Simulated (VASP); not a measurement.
Level of theory: modified Becke-Johnson potential (mBJ), VASP's PBE PAW potentials (set 64) (plane waves; VASP).

VASP ran on this input.

**POSCAR**
```
(CdTe)4(HgTe)4
1
    4.6922950058     0.0000000000     0.0000000000
    0.0000000000     4.6922950058     0.0000000000
    0.0000000000     0.0000000000    26.5234921928
Cd Te Hg
4 8 4
Direct
  0.0000000000   0.0000000000   0.0000826472
  0.5000000000   0.5000000000   0.1250183346
  0.0000000000   0.0000000000   0.2499816654
  0.5000000000   0.5000000000   0.3749173528
  0.5000000000   0.0000000000   0.0625062594
  0.0000000000   0.5000000000   0.1875000000
  0.5000000000   0.0000000000   0.3124937406
  0.0000000000   0.5000000000   0.4371856691
  0.5000000000   0.0000000000   0.5625035940
  0.0000000000   0.5000000000   0.6875000000
  0.5000000000   0.0000000000   0.8124964060
  0.0000000000   0.5000000000   0.9378143309
  0.0000000000   0.0000000000   0.4999513993
  0.5000000000   0.5000000000   0.6249675962
  0.0000000000   0.0000000000   0.7500324038
  0.5000000000   0.5000000000   0.8750486007
```

KPOINTS:
```
Automatic mesh
0
Gamma
4 4 1
0 0 0
```

### INCAR
```
SYSTEM=(CdTe)4(HgTe)4
PREC=Accurate; ENCUT=400; LREAL=Auto
LASPH=.True.
EDIFF=1E-6; NELM=200; ALGO=Normal
LMAXMIX=6; LMIXTAU=.True.
ISMEAR=0; SIGMA=0.05
METAGGA=MBJ
ISIF=0
LWAVE=.False.; LCHARG=.False.
```

POTCAR, in this order: Cd Te Hg (PBE.64 set). Program: vasp_std. Read from the step before: WAVECAR.

Output

**OSZICAR**
```
       N       E                     dE             d eps       ncg     rms          rms(c)
DAV:   1     0.792824560418E+04    0.79282E+04   -0.76271E+00  1040   0.135E+01    0.885E+00
DAV:   2     0.792817986145E+04   -0.65743E-01   -0.80161E+00  1032   0.968E+00    0.105E+01
DAV:   3     0.792858852586E+04    0.40866E+00   -0.45939E-01  1032   0.184E+00    0.947E+00
DAV:   4     0.793019947870E+04    0.16110E+01   -0.22244E+00  1110   0.361E+00    0.443E+00
DAV:   5     0.793077070277E+04    0.57122E+00   -0.79931E+00  1050   0.533E+00    0.345E+00
DAV:   6     0.793220258766E+04    0.14319E+01   -0.11602E+00  1032   0.250E+00    0.816E-01
DAV:   7     0.793228796466E+04    0.85377E-01   -0.12936E-01  1100   0.990E-01    0.973E-01
DAV:   8     0.793286818286E+04    0.58022E+00   -0.26890E-02  1080   0.650E-01    0.428E-01
DAV:   9     0.793309916798E+04    0.23099E+00   -0.37293E-02  1090   0.585E-01    0.687E-01
DAV:  10     0.793319846219E+04    0.99294E-01   -0.11345E-02  1050   0.281E-01    0.552E-01
DAV:  11     0.793322336022E+04    0.24898E-01   -0.32618E-04  1152   0.485E-02    0.484E-01
DAV:  12     0.793326680825E+04    0.43448E-01   -0.91203E-04  1086   0.981E-02    0.267E-01
DAV:  13     0.793338068716E+04    0.11388E+00   -0.35982E-03  1068   0.171E-01    0.307E-01
DAV:  14     0.793335529420E+04   -0.25393E-01   -0.11555E-03  1056   0.151E-01    0.135E-01
DAV:  15     0.793335692351E+04    0.16293E-02   -0.17415E-04  1120   0.353E-02    0.111E-01
DAV:  16     0.793337191148E+04    0.14988E-01   -0.62266E-05  1116   0.225E-02    0.400E-02
DAV:  17     0.793339585665E+04    0.23945E-01   -0.14209E-04  1068   0.317E-02    0.167E-02
DAV:  18     0.793338784684E+04   -0.80098E-02   -0.56432E-05  1086   0.281E-02    0.280E-02
DAV:  19     0.793339125292E+04    0.34061E-02   -0.30960E-06   888   0.846E-03    0.156E-02
DAV:  20     0.793339084307E+04   -0.40985E-03   -0.38273E-06   814   0.836E-03    0.145E-02
DAV:  21     0.793339696180E+04    0.61187E-02   -0.48762E-06   820   0.703E-03    0.689E-03
DAV:  22     0.793339718304E+04    0.22124E-03   -0.10987E-06   642   0.372E-03    0.625E-03
DAV:  23     0.793339815819E+04    0.97515E-03   -0.28122E-07   576   0.179E-03    0.253E-03
DAV:  24     0.793339879914E+04    0.64095E-03   -0.80760E-07   710   0.197E-03    0.206E-03
DAV:  25     0.793339939155E+04    0.59241E-03   -0.15070E-07   570   0.100E-03    0.121E-03
DAV:  26     0.793339942866E+04    0.37110E-04   -0.32736E-08   570   0.541E-04    0.124E-03
DAV:  27     0.793339943934E+04    0.10679E-04   -0.49456E-09   558   0.183E-04    0.133E-03
DAV:  28     0.793339950454E+04    0.65200E-04   -0.10716E-07   594   0.648E-04    0.107E-03
DAV:  29     0.793340036744E+04    0.86290E-03   -0.14858E-06   738   0.243E-03    0.146E-03
DAV:  30     0.793340037968E+04    0.12246E-04   -0.22213E-07   618   0.163E-03    0.157E-03
DAV:  31     0.793340068000E+04    0.30031E-03   -0.74527E-08   558   0.648E-04    0.156E-03
DAV:  32     0.793340100457E+04    0.32457E-03   -0.74141E-08   570   0.521E-04    0.124E-03
DAV:  33     0.793340171976E+04    0.71519E-03   -0.34375E-07   644   0.116E-03    0.830E-04
DAV:  34     0.793340182011E+04    0.10035E-03   -0.11689E-07   570   0.102E-03    0.536E-04
DAV:  35     0.793340202192E+04    0.20181E-03   -0.91585E-08   564   0.611E-04    0.364E-04
DAV:  36     0.793340207295E+04    0.51024E-04   -0.62912E-08   570   0.526E-04    0.626E-04
DAV:  37     0.793340219849E+04    0.12554E-03   -0.22101E-08   564   0.300E-04    0.581E-04
DAV:  38     0.793340220544E+04    0.69492E-05   -0.60562E-09   564   0.260E-04    0.657E-04
DAV:  39     0.793340218644E+04   -0.18991E-04   -0.83561E-10   546   0.719E-05    0.662E-04
DAV:  40     0.793340216643E+04   -0.20018E-04   -0.24175E-10   552   0.483E-05    0.654E-04
DAV:  41     0.793340234826E+04    0.18183E-03   -0.97025E-09   546   0.261E-04    0.263E-04
DAV:  42     0.793340245674E+04    0.10849E-03   -0.20376E-09   552   0.137E-04    0.145E-04
DAV:  43     0.793340249189E+04    0.35146E-04   -0.36944E-10   546   0.576E-05    0.127E-04
DAV:  44     0.793340249292E+04    0.10300E-05   -0.84578E-11   552   0.287E-05    0.122E-04
DAV:  45     0.793340250014E+04    0.72201E-05   -0.11156E-11   546   0.125E-05    0.123E-04
DAV:  46     0.793340250463E+04    0.44934E-05   -0.33193E-11   552   0.755E-06    0.124E-04
DAV:  47     0.793340251972E+04    0.15083E-04   -0.14173E-10   546   0.351E-05    0.120E-04
DAV:  48     0.793340245346E+04   -0.66255E-04   -0.18336E-09   552   0.114E-04    0.212E-04
DAV:  49     0.793340242717E+04   -0.26289E-04   -0.32869E-10   540   0.357E-05    0.276E-04
DAV:  50     0.793340241223E+04   -0.14948E-04   -0.11304E-10   552   0.254E-05    0.315E-04
DAV:  51     0.793340239666E+04   -0.15561E-04   -0.83854E-11   552   0.236E-05    0.361E-04
DAV:  52     0.793340236174E+04   -0.34929E-04   -0.53792E-10   552   0.633E-05    0.475E-04
DAV:  53     0.793340236349E+04    0.17526E-05   -0.16973E-10   546   0.267E-05    0.482E-04
DAV:  54     0.793340237228E+04    0.87903E-05   -0.15008E-10   552   0.285E-05    0.456E-04
DAV:  55     0.793340241418E+04    0.41905E-04   -0.20751E-10   540   0.526E-05    0.353E-04
DAV:  56     0.793340241082E+04   -0.33666E-05   -0.14749E-10   540   0.309E-05    0.342E-04
DAV:  57     0.793340242639E+04    0.15570E-04   -0.35299E-10   522   0.411E-05    0.300E-04
DAV:  58     0.793340243910E+04    0.12717E-04   -0.16751E-10   534   0.253E-05    0.284E-04
DAV:  59     0.793340245909E+04    0.19985E-04   -0.86601E-11   534   0.202E-05    0.257E-04
DAV:  60     0.793340248484E+04    0.25756E-04   -0.12628E-10   534   0.209E-05    0.214E-04
DAV:  61     0.793340249414E+04    0.92984E-05   -0.68698E-11   534   0.135E-05    0.207E-04
DAV:  62     0.793340247493E+04   -0.19215E-04   -0.16457E-11   534   0.274E-05    0.260E-04
DAV:  63     0.793340249386E+04    0.18931E-04   -0.18223E-11   534   0.216E-05    0.212E-04
DAV:  64     0.793340250248E+04    0.86171E-05   -0.44484E-11   522   0.102E-05    0.197E-04
DAV:  65     0.793340253702E+04    0.34542E-04   -0.24485E-10   534   0.368E-05    0.127E-04
DAV:  66     0.793340252593E+04   -0.11092E-04   -0.82563E-11   522   0.322E-05    0.150E-04
DAV:  67     0.793340251505E+04   -0.10877E-04   -0.40835E-11   534   0.173E-05    0.176E-04
DAV:  68     0.793340254486E+04    0.29810E-04   -0.15762E-10   534   0.329E-05    0.104E-04
DAV:  69     0.793340255797E+04    0.13114E-04   -0.56484E-11   528   0.118E-05    0.838E-05
DAV:  70     0.793340256977E+04    0.11795E-04   -0.72975E-11   534   0.129E-05    0.606E-05
DAV:  71     0.793340256962E+04   -0.14709E-06   -0.10648E-10   522   0.108E-05
   1 F= 0.79334026E+04 E0= 0.79334026E+04  d E =-.793865E-13
```

File OUTCAR:
```
------------------------ aborting loop because EDIFF is reached ----------------------------------------
  volume of cell :      583.98
      direct lattice vectors                 reciprocal lattice vectors
     4.692295006  0.000000000  0.000000000     0.213115330  0.000000000  0.000000000
     0.000000000  4.692295006  0.000000000     0.000000000  0.213115330  0.000000000
     0.000000000  0.000000000 26.523492193     0.000000000  0.000000000  0.037702426
 POSITION                                       TOTAL-FORCE (eV/Angst)
 -----------------------------------------------------------------------------------
      0.00000      0.00000      0.00219         0.000000      0.000000     -0.023680
      2.34615      2.34615      3.31592         0.000000      0.000000     -0.001517
      0.00000      0.00000      6.63039         0.000000      0.000000      0.001517
      2.34615      2.34615      9.94412         0.000000      0.000000      0.023680
      2.34615      0.00000      1.65788         0.000000      0.000000      0.024997
      0.00000      2.34615      4.97315         0.000000      0.000000      0.000000
      2.34615      0.00000      8.28843         0.000000      0.000000     -0.024997
      0.00000      2.34615     11.59569         0.000000      0.000000     -0.498779
      2.34615      0.00000     14.91956         0.000000      0.000000     -0.019006
      0.00000      2.34615     18.23490         0.000000      0.000000      0.000000
      2.34615      0.00000     21.55024         0.000000      0.000000      0.019006
      0.00000      2.34615     24.87411         0.000000      0.000000      0.498779
      0.00000      0.00000     13.26046         0.000000      0.000000      0.019558
      2.34615      2.34615     16.57632         0.000000      0.000000      0.004683
      0.00000      0.00000     19.89348         0.000000      0.000000     -0.004683
      2.34615      2.34615     23.20934         0.000000      0.000000     -0.019558
 -----------------------------------------------------------------------------------
    total drift:                                0.000000     -0.000000      0.000000
  FREE ENERGIE OF THE ION-ELECTRON SYSTEM (eV)
  ---------------------------------------------------
  free  energy   TOTEN  =      7933.4025696219 eV

  energy  without entropy=     7933.4025696219  energy(sigma->0) =     7933.40256962

     CMBJ =    1.0000

     CMBJA=   -0.0120

     CMBJB=    1.0230

     CMBJE=    0.5000

    CMBJ =    1.2515
```
(Selected blocks of OUTCAR.)

OUTCAR:
```
 val. band max:        2.2870685388   @ k =   0.0000   0.0000   0.0000

 cond. band min:       2.8188536357   @ k =   0.0000   0.0000   0.0000


 Fermi energy:         2.5346420782

 k-point     1 :       0.0000    0.0000    0.0000
  band No.  band energies     occupation
      1      -8.7526      2.00000
      2      -8.6416      2.00000
      3      -8.5601      2.00000
      4      -8.4492      2.00000
      5      -8.4313      2.00000
      6      -8.2882      2.00000
      7      -8.2866      2.00000
      8      -8.2201      2.00000
      9      -6.1823      2.00000
     10      -6.1823      2.00000
     11      -6.1551      2.00000
     12      -6.1467      2.00000
     13      -6.1467      2.00000
     14      -6.1079      2.00000
     15      -6.1079      2.00000
     16      -6.0828      2.00000
     17      -6.0828      2.00000
     18      -6.0485      2.00000
     19      -6.0324      2.00000
     20      -5.9900      2.00000
     21      -5.9838      2.00000
     22      -5.9709      2.00000
     23      -5.9697      2.00000
     24      -5.9590      2.00000
     25      -5.9448      2.00000
     26      -5.9435      2.00000
     27      -5.8283      2.00000
     28      -5.6207      2.00000
     29      -4.4789      2.00000
     30      -4.4789      2.00000
     31      -4.4765      2.00000
     32      -4.4176      2.00000
     33      -4.4176      2.00000
     34      -4.3912      2.00000
     35      -4.3342      2.00000
     36      -4.3342      2.00000
     37      -4.2814      2.00000
     38      -4.2612      2.00000
     39      -4.2612      2.00000
     40      -4.1384      2.00000
     41      -4.1315      2.00000
     42      -4.0479      2.00000
     43      -4.0373      2.00000
     44      -4.0261      2.00000
     45      -4.0174      2.00000
     46      -4.0101      2.00000
     47      -3.9957      2.00000
     48      -3.7973      2.00000
     49      -2.0819      2.00000
     50      -1.4982      2.00000
     51      -1.3154      2.00000
...
```

mBJ is a potential without an energy functional, so only the levels count. Unless said otherwise, spin-orbit coupling is left out, though it shifts the bands of the heavy elements here.

The cell is a stack of two materials on one in-plane lattice. The cell's shape comes from a PBE relaxation.
